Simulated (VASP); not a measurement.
Method: PBE GGA, VASP's PBE PAW potentials (set 64) (plane waves; VASP).

The input files of a VASP run:

### POSCAR
```
Ge(100) with 1 NH2 and H
1
    8.1458700000     0.0000000000     0.0000000000
    0.0000000000     8.1458700000     0.0000000000
    0.0000000000     0.0000000000    28.2496000000
Ge H N
32 13 1
Direct
  0.9998864332   0.9999939474   0.2999649878
  0.2500120266   0.0002175971   0.3496009929
  0.2500244473   0.2467753607   0.4016427060
  0.0001347533   0.2444274701   0.4531683937
  0.9993678402   0.9998497444   0.5079145524
  0.2495774647   0.9982334926   0.5606918089
  0.2498394070   0.2617506954   0.6086932419
  0.9988747199   0.3402960314   0.6549573823
  0.9999882387   0.4996432535   0.3006842953
  0.2498842608   0.4996262075   0.3508164932
  0.2496523619   0.7529612920   0.4013953087
  0.0001926098   0.7555860701   0.4531373033
  0.9993987929   0.4999617665   0.5012154332
  0.2474011413   0.4978092215   0.5519350849
  0.2487585118   0.7336594175   0.6083027130
  0.9995286734   0.6536192170   0.6534654411
  0.5001170219   0.0000458682   0.2999924822
  0.7498446498   0.9999124659   0.3496443850
  0.7502186659   0.2468249625   0.4017134521
  0.4998701415   0.2446863017   0.4531853807
  0.4994169720   0.9985087550   0.5073859226
  0.7488259611   0.9985092263   0.5604690511
  0.7499155455   0.2624351810   0.6076742001
  0.5008627102   0.3419477702   0.6532401020
  0.5001707897   0.4999960081   0.3008257455
  0.7501320183   0.4999110468   0.3509688879
  0.7500229366   0.7528112423   0.4017337162
  0.4991844350   0.7534350615   0.4530163944
  0.4981926286   0.4989133298   0.5019907761
  0.7496418168   0.4990373976   0.5514256601
  0.7508172441   0.7344756616   0.6081496216
  0.5001417354   0.6563086315   0.6531989074
  0.9998704725   0.1509308885   0.2663452606
  0.0000199125   0.8490490065   0.2663239300
  0.0000723235   0.6505990959   0.2669562880
  0.9999199111   0.3491902357   0.2668253476
  0.5001748187   0.1510648610   0.2663337323
  0.5001277401   0.8490677036   0.2663190510
  0.5001017969   0.6505437186   0.2670056835
  0.5001552575   0.3495400420   0.2669835669
  0.9089149353   0.3146961088   0.7382562587
  0.0005499317   0.1456803742   0.7219271337
  0.9995678741   0.7226793998   0.7053822261
  0.5012018380   0.2759170066   0.7057471540
  0.5002327512   0.7231444189   0.7055544656
  0.0072564816   0.2708954449   0.7195570783
```

File KPOINTS:
```
Automatic mesh
0
Gamma
4 4 1
0 0 0
```

INCAR:
```
SYSTEM = Ge(100) with 1 NH2 and H
PREC = Normal
ENCUT = 450
EDIFF = 1E-6
NELM = 100
ALGO = Normal
LREAL = Auto
LASPH = .TRUE.
ISMEAR = 0
SIGMA = 0.05
GGA = PE
LMAXMIX = 4
LWAVE = .FALSE.
LCHARG = .FALSE.
NELMIN = 4
LDIPOL = .TRUE.
IDIPOL = 3
DIPOL = 0.5 0.5 0.5
SYMPREC = 1E-4
LVHAR = .TRUE.
LORBIT = 11
```

POTCAR, in this order: Ge H N (PBE.64 set). Program: vasp_std. Read from the step before: WAVECAR.

Output

### OSZICAR
```
       N       E                     dE             d eps       ncg     rms          rms(c)
DAV:   1    -0.192621896635E+03   -0.19262E+03   -0.92810E-05  2156   0.260E-02    0.103E-02
DAV:   2    -0.192621893587E+03    0.30479E-05   -0.19250E-05  2376   0.151E-02    0.430E-03
DAV:   3    -0.192621893238E+03    0.34901E-06   -0.37494E-06  2296   0.624E-03    0.197E-03
DAV:   4    -0.192621893049E+03    0.18916E-06   -0.72534E-07  1368   0.336E-03
   1 F= -.19262189E+03 E0= -.19262189E+03  d E =-.442013E-13
```

**OUTCAR**
```
------------------------ aborting loop because EDIFF is reached ----------------------------------------
  FORCE on cell =-STRESS in cart. coord.  units (eV):
  Direction    XX          YY          ZZ          XY          YZ          ZX
  --------------------------------------------------------------------------------------
  Total        0.7903115      3.6217210     -4.6476009     -0.1421463      0.6569994      0.5716748
  in kB        0.6754942      3.0955536     -3.9723925     -0.1214951      0.5615498      0.4886213
  external PRESSURE =      -0.0671149 kB  Pullay stress =       0.0000000 kB
  volume of cell :     1874.51
      direct lattice vectors                 reciprocal lattice vectors
     8.145870000  0.000000000  0.000000000     0.122761596  0.000000000  0.000000000
     0.000000000  8.145870000  0.000000000     0.000000000  0.122761596  0.000000000
     0.000000000  0.000000000 28.249600000     0.000000000  0.000000000  0.035398731
 POSITION                                       TOTAL-FORCE (eV/Angst)
 -----------------------------------------------------------------------------------
      8.14494      8.14582      8.47389         0.005567     -0.008263     -0.041812
      2.03657      0.00177      9.87609        -0.005687      0.000648      0.013028
      2.03667      2.01020     11.34625         0.004899     -0.024328      0.025570
      0.00110      1.99107     12.80183         0.002004      0.055564     -0.006132
      8.14072      8.14465     14.34838         0.046257     -0.001767      0.026878
      2.03303      8.13148     15.83932        -0.004221     -0.010182      0.061341
      2.03516      2.13219     17.19534        -0.035250     -0.010523     -0.023952
      8.13670      2.77201     18.50228         0.014336      0.022894      0.097219
      8.14577      4.07003      8.49421        -0.003932      0.009711      0.011448
      2.03552      4.06989      9.91043        -0.007206      0.022448      0.122607
      2.03364      6.13352     11.33926         0.003395      0.024859      0.018138
      0.00157      6.15491     12.80095         0.013349     -0.066541     -0.010667
      8.14097      4.07262     14.15914         0.010191     -0.013509      0.041608
      2.01530      4.05509     15.59195         0.009991      0.012407     -0.046103
      2.02635      5.97629     17.18431         0.040250      0.028988     -0.114998
      8.14203      5.32430     18.46014        -0.020678     -0.059458      0.056467
      4.07389      0.00037      8.47467        -0.010201     -0.001323     -0.072186
      6.10814      8.14516      9.87731         0.004438     -0.006778      0.056779
      6.11118      2.01060     11.34824        -0.025561     -0.033994      0.019306
      4.07188      1.99318     12.80231        -0.007152      0.045497     -0.003423
      4.06819      8.13372     14.33345        -0.001730      0.017117      0.050347
      6.09984      8.13373     15.83303        -0.033508     -0.020821      0.047674
      6.10871      2.13776     17.16655        -0.012148     -0.004431     -0.028919
      4.07996      2.78546     18.45377        -0.027399      0.072379      0.117660
      4.07433      4.07290      8.49821         0.006111     -0.002637     -0.011414
      6.11048      4.07221      9.91473        -0.002888     -0.009056      0.079601
      6.10959      6.13230     11.34882        -0.013031      0.019144      0.012633
      4.06629      6.13738     12.79753        -0.001026     -0.045252     -0.023459
      4.05821      4.06408     14.18104         0.011489      0.013531     -0.090861
      6.10648      4.06509     15.57755         0.011675      0.009434     -0.033840
      6.11606      5.98294     17.17998        -0.055768      0.001616     -0.114361
      4.07409      5.34620     18.45261        -0.002704     -0.104861      0.097318
      8.14481      1.22946      7.52415        -0.005023     -0.030796      0.004381
      0.00016      6.91624      7.52354        -0.001900      0.031842      0.008322
      0.00059      5.29970      7.54141        -0.001433     -0.036681      0.048972
      8.14522      2.84446      7.53771        -0.004023      0.027083      0.039600
      4.07436      1.23055      7.52382         0.001372     -0.044322      0.016408
      4.07398      6.91640      7.52341        -0.000744      0.043017      0.015742
      4.07376      5.29924      7.54280         0.000282     -0.022181      0.043583
      4.07420      2.84731      7.54218         0.002014      0.019725      0.039731
      7.40390      2.56347     20.85544         0.002897      0.095306     -0.048566
      0.00448      1.18669     20.39415         0.074797     -0.034118     -0.050933
      8.14235      5.88685     19.92677        -0.007130     -0.007063     -0.019165
      4.08273      2.24758     19.93707         0.009767      0.049656     -0.157984
      4.07483      5.89064     19.93163        -0.001074     -0.043431     -0.118702
      0.05911      2.20668     20.32720         0.016337      0.019449     -0.154884
 -----------------------------------------------------------------------------------
    total drift:                                0.018004      0.024148      0.227443
  FREE ENERGIE OF THE ION-ELECTRON SYSTEM (eV)
  ---------------------------------------------------
  free  energy   TOTEN  =      -192.6218930489 eV

  energy  without entropy=     -192.6218930489  energy(sigma->0) =     -192.62189305

 total charge

# of ion       s       p       d       tot
------------------------------------------
    1        1.103   1.364   0.081   2.547
    2        1.122   1.241   0.054   2.417
    3        1.130   1.204   0.054   2.388
    4        1.133   1.200   0.054   2.387
    5        1.137   1.176   0.050   2.363
    6        1.139   1.152   0.050   2.340
    7        1.132   1.202   0.051   2.385
    8        1.107   1.189   0.100   2.396
    9        1.103   1.359   0.080   2.541
   10        1.123   1.223   0.052   2.398
   11        1.130   1.205   0.054   2.389
   12        1.133   1.200   0.054   2.386
   13        1.130   1.225   0.057   2.412
   14        1.131   1.227   0.055   2.413
   15        1.128   1.208   0.053   2.389
   16        1.110   1.266   0.064   2.441
   17        1.102   1.364   0.081   2.547
   18        1.122   1.240   0.054   2.415
   19        1.130   1.203   0.054   2.387
   20        1.133   1.199   0.053   2.385
   21        1.137   1.173   0.050   2.361
   22        1.138   1.156   0.051   2.346
   23        1.135   1.207   0.051   2.394
   24        1.108   1.256   0.064   2.428
   25        1.103   1.360   0.080   2.542
   26        1.123   1.222   0.052   2.397
   27        1.130   1.203   0.054   2.387
   28        1.133   1.199   0.053   2.385
   29        1.131   1.220   0.056   2.407
   30        1.131   1.227   0.056   2.413
   31        1.128   1.208   0.053   2.389
   32        1.109   1.255   0.064   2.428
   33        0.537   0.014   0.000   0.551
   34        0.537   0.014   0.000   0.550
   35        0.535   0.014   0.000   0.549
   36        0.536   0.014   0.000   0.549
   37        0.536   0.014   0.000   0.550
   38        0.536   0.014   0.000   0.550
...
```
(Selected blocks of OUTCAR.)

### OUTCAR
```
 val. band max:       -1.4165635934   @ k =   0.0000   0.2500   0.0000

 cond. band min:      -0.7222434505   @ k =   0.0000   0.0000   0.0000


 Fermi energy:        -1.1649273359

 k-point     1 :       0.0000    0.0000    0.0000
  band No.  band energies     occupation
      1     -17.7450      2.00000
      2     -13.1496      2.00000
      3     -12.7291      2.00000
      4     -11.9684      2.00000
      5     -11.5899      2.00000
      6     -11.4703      2.00000
      7     -11.4451      2.00000
      8     -11.4433      2.00000
      9     -11.4199      2.00000
     10     -11.3842      2.00000
     11     -11.1210      2.00000
     12     -10.8470      2.00000
     13     -10.7974      2.00000
     14     -10.7352      2.00000
     15      -9.9637      2.00000
     16      -9.6077      2.00000
     17      -9.5931      2.00000
     18      -9.5886      2.00000
     19      -9.5795      2.00000
     20      -9.5675      2.00000
     21      -9.5238      2.00000
     22      -9.4748      2.00000
     23      -9.1393      2.00000
     24      -8.5027      2.00000
     25      -8.2103      2.00000
     26      -8.1072      2.00000
     27      -8.0637      2.00000
     28      -7.9923      2.00000
     29      -7.9260      2.00000
     30      -7.7448      2.00000
     31      -7.6507      2.00000
     32      -7.5969      2.00000
     33      -6.7167      2.00000
     34      -6.5675      2.00000
     35      -6.3037      2.00000
     36      -5.7701      2.00000
     37      -5.3720      2.00000
     38      -5.0909      2.00000
     39      -4.8455      2.00000
     40      -4.4757      2.00000
     41      -4.4620      2.00000
     42      -4.3686      2.00000
     43      -4.3128      2.00000
     44      -4.2483      2.00000
     45      -4.1699      2.00000
     46      -4.1596      2.00000
     47      -4.1276      2.00000
     48      -3.9577      2.00000
     49      -3.9039      2.00000
     50      -3.8820      2.00000
     51      -3.8037      2.00000
...
```

This is a single-point run at fixed atoms and cell: the electronic steps converged, but forces of up to 0.17 eV/Å remain, so the geometry isn't fully relaxed at these settings.

The cell is a thin slab with vacuum, built from Ge (diamond).
